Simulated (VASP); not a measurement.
# B9HN9Cl in VASP: notebook

The runs below take B9HN9Cl through single point, with PBE.

All numbers are computed with VASP 6.6.1; they aren't measurements. Logs are shortened: lines on timing, memory, paths and dates and some standing lists are left out, and cuts for length are marked.

## 1. Starting point

The cell holds a slab with vacuum, 20 atoms: a = 7.530 Å, b = 7.530 Å, c = 13.000 Å, α = 90.00°, β = 90.00°, γ = 120.00°.

The cell was built by a generator and needn't be a form met in nature.

## 2. Single point, PBE

Contents of INCAR:

```
  PREC = Accurate
  ENCUT = 520
  EDIFF = 1E-6
  ISMEAR = 0
  SIGMA = 0.02
  LREAL = Auto
  LASPH = True
  NELM = 100
  ALGO = Fast
  ISIF = 2
  LWAVE = False
  LCHARG = False
  GGA = PE
  NBANDS = 56
```

Contents of KPOINTS:

```
regular mesh
0
Gamma
  2 2 1
```

Contents of POSCAR:

```
B9HN9Cl
1.0
    7.5300000000      0.0000000000      0.0000000000
   -3.7650000000      6.5211710000      0.0000000000
    0.0000000000      0.0000000000     13.0000000000
B N Cl H
9 9 1 1
Direct
    0.0009350448      0.0093750034      0.0722670769
    0.0005641937      0.3417801803      0.0700101538
    0.0012074000      0.6742703113      0.0703227692
    0.3338577058      0.0083334726      0.0706099231
    0.3336841944      0.3417625454      0.0712903077
    0.3336785384      0.6748981126      0.0700040769
    0.6670380930      0.0084193468      0.0707742308
    0.6671390417      0.3416108855      0.0705796923
    0.6660427563      0.6745056984      0.0722717692
    0.2226403702      0.1194820685      0.0715233846
    0.2226637796      0.4528027252      0.0703811538
    0.2227836418      0.7861308958      0.0689406154
    0.5559962550      0.1194698007      0.0704468462
    0.5559661454      0.4528053320      0.0714585385
    0.5559715795      0.7861094273      0.0708276154
    0.8893472840      0.1194762413      0.0709053846
    0.8893327073      0.4526739139      0.0688675385
    0.8893820469      0.7860307604      0.0753470769
   -0.0263544529      0.7050074289      0.3159164615
   -0.0802163587      0.7566134978      0.2303326154
```

Potentials or basis: VASP PAW PBE potentials, release 64 (B, N, Cl, H).

Started as:

```
cat potpaw_PBE.64/B/POTCAR potpaw_PBE.64/N/POTCAR potpaw_PBE.64/Cl/POTCAR potpaw_PBE.64/H/POTCAR > POTCAR
mpirun -np 1 vasp_std > vasp.out
```

OUTCAR:

```text
PREC = Accurate
   ENCUT = 520
   EDIFF = 1E-6
   ISMEAR = 0
   LREAL = Auto
   LASPH = True
   NELM = 100
   ISIF = 2
   GGA = PE

 ion  position               nearest neighbor table
   1  0.001  0.009  0.072-  16 1.45  10 1.45  18 1.46
   2  0.001  0.342  0.070-  11 1.45  17 1.45  16 1.45
   3  0.001  0.674  0.070-  12 1.45  17 1.45  18 1.46
   4  0.334  0.008  0.071-  13 1.45  12 1.45  10 1.45
   5  0.334  0.342  0.071-  11 1.45  10 1.45  14 1.45
   6  0.334  0.675  0.070-  11 1.45  12 1.45  15 1.45
[... 10 lines left out ...]
  17  0.889  0.453  0.069-   3 1.45   2 1.45   8 1.45
  18  0.889  0.786  0.075-   9 1.46   1 1.46   3 1.46
  19  0.974  0.705  0.316-  20 1.31
  20  0.920  0.757  0.230-  19 1.31

  LATTYP: Found a hexagonal cell.
 ALAT       =     7.5300000000
 C/A-ratio  =     1.7264276228

  Lattice vectors:

 A1 = (   7.5300000000,   0.0000000000,   0.0000000000)
 A2 = (  -3.7650000000,   6.5211710000,   0.0000000000)
 A3 = (   0.0000000000,   0.0000000000,  13.0000000000)

Analysis of symmetry for initial positions (statically):
=====================================================================
 Subroutine PRICEL returns:
 Original cell was already a primitive cell.

 Routine SETGRP: Setting up the symmetry group for a
 hexagonal supercell.

 Subroutine GETGRP returns: Found  1 space group operations
 (whereof  1 operations were pure point group operations)
 out of a pool of 24 trial point group operations.

The static configuration has the point symmetry C_1 .

Analysis of symmetry for dynamics (positions and initial velocities):
=====================================================================
 Subroutine PRICEL returns:
 Original cell was already a primitive cell.

 Routine SETGRP: Setting up the symmetry group for a
 hexagonal supercell.

 Subroutine GETGRP returns: Found  1 space group operations
 (whereof  1 operations were pure point group operations)
 out of a pool of 24 trial point group operations.

The dynamic configuration has the point symmetry C_1 .

 Subroutine INISYM returns: Found  1 space group operations
 (whereof  1 operations are pure point group operations),
 and found     1 'primitive' translations

----------------------------------------------------------------------------------------

                                     Primitive cell

[... 105 lines left out ...]
   EDIFF  = 0.1E-05   stopping-criterion for ELM
   LREAL  =      T    real-space projection
   EDIFFG = 0.1E-04   stopping-criterion for IOM
   NSW    =      0    number of steps for IOM
[... 5 lines left out ...]
   TEBEG  =    0.0;   TEEND  =   0.0 temperature during run
   PSTRESS=    0.0 pullay stress
   NELECT =      80.0000    total number of electrons
   NUPDOWN=      -1.0000    fix difference up-down
   EMIN   =  10.00;   EMAX   =-10.00  energy-range for DOS
   EFERMI =   0.00;   METHOD = LEGACY
   ISMEAR =     0;   SIGMA  =   0.02  broadening in eV -4-tet -1-fermi 0-gaus
   EFERMI_NEDOS =   21; number of points for ismear=-14 and -15
   IALGO  =     68    algorithm
   IMIX   =      4    mixing-type and parameters
     AMIX     =   0.40;   BMIX     =  1.00
     AMIX_MAG =   1.60;   BMIX_MAG =  1.00
  volume/ion in A,a.u.               =      31.92       215.39
  Fermi-wavevector in a.u.,A,eV,Ry     =   0.819251  1.548159  9.131847  0.671172
  Thomas-Fermi vector in A             =   1.930022
   LORBIT       =      0    0 simple, 1 ext, 2 COOP (PROOUT), +10 PAW based schemes
   GGA     = PE    functional components
   LHFCALC =     F    Hartree Fock is set to
   AEXX    =    0.0000 exact exchange contribution
   IVDW    =     0    specifies the selected vdW correction
   LEPSILON=     F    determine dielectric tensor
   LRPA    =     F    only Hartree local field effects (RPA)
 non-spin polarized calculation
 RMM-DIIS sequential band-by-band and
 Gauss-broadening in eV      SIGMA  =   0.02
  energy-cutoff  :      520.00
  volume of cell :      638.36
 maximum number of plane-waves:     17178
   NGX = 29   NGY = 29   NGZ = 49

 number of electron      79.9999993 magnetization

 Free energy of the ion-electron system (eV)
  ---------------------------------------------------
  ext. energy  EPLUGINS =         0.00000000
  ---------------------------------------------------
  free energy    TOTEN  =      -164.49350795 eV

  energy without entropy =     -164.49350795  energy(sigma->0) =     -164.49350795

 E-fermi :  -3.6132     XC(G=0):  -3.7896

 val. band max:       -3.7408953797   @ k =   0.0000   0.0000   0.0000
 cond. band min:       0.8791753935   @ k =   0.0000   0.0000   0.0000
 fundamental gap:      4.6200707731
 Fermi energy:        -3.6131900039

 k-point     1 :       0.0000    0.0000    0.0000
  band No.  band energies     occupation
      1     -21.4018      2.00000
      2     -19.5655      2.00000
      3     -19.4645      2.00000
      4     -19.4612      2.00000
      5     -19.4525      2.00000
      6     -19.4481      2.00000
[... 209 lines left out ...]
     51       3.6116      0.00000
     52       3.7479      0.00000
 [bands above 52 left out]

------------------------ aborting loop because EDIFF is reached ----------------------------------------

  FORCE on cell =-STRESS in cart. coord.  units (eV):
  Direction    XX          YY          ZZ          XY          YZ          ZX
  --------------------------------------------------------------------------------------
  -------------------------------------------------------------------------------------
  Total        0.9672669      1.0065683      0.5622542      0.0345863      0.0972857     -0.1707869
  in kB        2.4276886      2.5263289      1.4111701      0.0868061      0.2441720     -0.4286484
  external PRESSURE =       2.1217292 kB  Pullay stress =       0.0000000 kB

 VOLUME and BASIS-vectors are now :
 -----------------------------------------------------------------------------
  energy-cutoff  :      520.00
  volume of cell :      638.36
      direct lattice vectors                 reciprocal lattice vectors
     7.530000000  0.000000000  0.000000000     0.132802125  0.076673346  0.000000000
    -3.765000000  6.521171000  0.000000000     0.000000000  0.153346692  0.000000000
     0.000000000  0.000000000 13.000000000     0.000000000  0.000000000  0.076923077

 POSITION                                       TOTAL-FORCE (eV/Angst)
 -----------------------------------------------------------------------------------
     -0.02826      0.06114      0.93947         0.001404     -0.011537     -0.018730
     -1.28255      2.22881      0.91013        -0.000168     -0.001023     -0.007757
     -2.52954      4.39703      0.91420        -0.021521      0.005830     -0.071915
      2.48257      0.05434      0.91793         0.000442     -0.001235     -0.010124
      1.22591      2.22869      0.92677         0.000690     -0.000939     -0.005815
     -0.02839      4.40113      0.91005         0.000956      0.000213     -0.008460
[... 12 lines left out ...]
      4.67720      4.59747      4.10691        -0.116050      0.064961      0.101629
      4.07732      4.93401      2.99432         0.095395     -0.052419      0.220359
 -----------------------------------------------------------------------------------
    total drift:                               -0.001668     -0.000387     -0.004747

  FREE ENERGIE OF THE ION-ELECTRON SYSTEM (eV)
  ---------------------------------------------------
  free  energy   TOTEN  =      -164.4935079511 eV

  energy  without entropy=     -164.4935079511  energy(sigma->0) =     -164.49350795
```

OSZICAR:

```text
N       E                     dE             d eps       ncg     rms          rms(c)
DAV:   1     0.722466398046E+03    0.72247E+03   -0.31696E+04   448   0.113E+03
DAV:   2    -0.540126322760E+02   -0.77648E+03   -0.73576E+03   672   0.273E+02
DAV:   3    -0.177043222168E+03   -0.12303E+03   -0.12199E+03   536   0.120E+02
[... 13 lines left out ...]
RMM:  17    -0.164493371019E+03   -0.28597E-03   -0.12405E-04   575   0.409E-02    0.620E-03
RMM:  18    -0.164493480974E+03   -0.10996E-03   -0.45707E-05   571   0.188E-02    0.973E-03
RMM:  19    -0.164493500871E+03   -0.19897E-04   -0.18309E-05   564   0.146E-02    0.103E-03
RMM:  20    -0.164493507418E+03   -0.65468E-05   -0.54900E-06   466   0.679E-03    0.157E-03
RMM:  21    -0.164493507951E+03   -0.53305E-06   -0.13867E-06   422   0.326E-03
   1 F= -.16449351E+03 E0= -.16449351E+03  d E =-.553974E-20
```

stdout:

```text
POSCAR found type information on POSCAR B N ClH
 POSCAR found :  4 types and      20 ions
 scaLAPACK will be used
 LDA part: xc-table for (Slater+PW92), standard interpolation
 POSCAR, INCAR and KPOINTS ok, starting setup
 FFT: planning ... GRIDC
 FFT: planning ... GRID_SOFT
 FFT: planning ... GRID
 WAVECAR not read
 entering main loop
```

It took 3 min on 1 thread of Intel Xeon Platinum 8488C (Sapphire Rapids), shared host; peak memory 0.69 GiB.

What came out:

```
Free energy            : -164.4935 eV
Largest force          : 0.246 eV/Å
Band gap on the k mesh : 4.62 eV, direct
```

Forces on the atoms (eV/Å):
```
B    0.001 -0.012 -0.019
B    0.000 -0.001 -0.008
B   -0.022  0.006 -0.072
B    0.000 -0.001 -0.010
B    0.001 -0.001 -0.006
B    0.001  0.000 -0.008
B    0.000  0.000  0.001
B    0.001 -0.002 -0.014
B    0.015  0.005 -0.029
N    0.006  0.000 -0.019
N    0.003 -0.003 -0.002
N    0.002  0.001 -0.030
N   -0.001  0.000  0.005
N    0.001 -0.005 -0.011
N    0.002  0.000  0.010
N    0.001 -0.001  0.003
N    0.002  0.001 -0.022
N    0.007  0.001 -0.090
Cl  -0.116  0.065  0.102
H    0.095 -0.052  0.220
```

Caveat: the k mesh is coarse (spacing up to 0.48 Å⁻¹), so the values aren't converged.

(Continued in part 2 of 2.)
